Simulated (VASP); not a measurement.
MgSe (rock salt):

```xyz
2
Lattice="0.0000 2.7300 2.7300 2.7300 0.0000 2.7300 2.7300 2.7300 0.0000" Properties=species:S:1:pos:R:3 pbc="T T T"
Mg     0.0000     0.0000     0.0000
Se     2.7300     2.7300     2.7300
```

The lowest empty band near X, direction along the valley's axis, from PBE with spin-orbit coupling in VASP (PAW); its two spin partners are averaged. The gap over the points computed is 1.66 eV, and the next band on that side lies 2.18 eV away at the edge.

Numerical set-up: 400 eV cut-off, 9×9×9 Γ-centred mesh, Gaussian smearing of 0.050 eV, potentials Mg Se.

```json
[
 {"distance from the edge in k (1/Å)": "0.025", "distance in energy (meV)": "4.9"},
 {"distance from the edge in k (1/Å)": "0.035", "distance in energy (meV)": "9.7"},
 {"distance from the edge in k (1/Å)": "0.050", "distance in energy (meV)": "19.7"},
 {"distance from the edge in k (1/Å)": "0.070", "distance in energy (meV)": "38.5"}
]
```

### Question
Fit E(1 + αE) = ħ²k²/2m* (ħ²/2m0 = 3.810 eV Å²) and predict the row at 0.095 1/Å.

### Answer
The rows don't resolve α, so a parabola serves: the electron mass is m* = 0.484 m0, and so 71.0 meV. The run gave 70.9 meV, -0.1 meV from the fit.

Left out are points under 3 meV from the edge, since the levels carry 0.1 meV, and points farther than half the way to the next band.

The compound is MgSe in the rock salt structure. The cell was not relaxed at this level.
